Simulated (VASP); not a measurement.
Here is the system:

```xyz
3
Lattice="0.0000 2.5362 2.4348 2.5362 0.0000 2.4348 2.5362 2.5362 0.0000" Properties=species:S:1:pos:R:3 pbc="T T T"
Hf     0.0000     0.0000     0.0000
O      1.2681     1.2681     1.2174
O      3.8043     3.8043     3.6521
```

The numbers are results of PBE GGA, VASP's PBE PAW potentials (set 64) (plane waves; VASP), not measurements. Settings: 600 eV cut-off, 8×8×8 Γ-centred mesh, Gaussian smearing of 0.050 eV, potentials Hf_pv O.

Task: Give the stress tensor in GPa (positive for a compressed cell).

Result: 
```
 4.35   0.00   0.00
 0.00   4.35   0.00
 0.00   0.00  24.45
```
The pressure is its mean diagonal, 11.05 GPa.

The compound is HfO2 in the fluorite structure, the high-temperature cubic form, which is unstable at 0 K; the monoclinic form is the stable one. This cell was strained or had an atom moved on purpose.
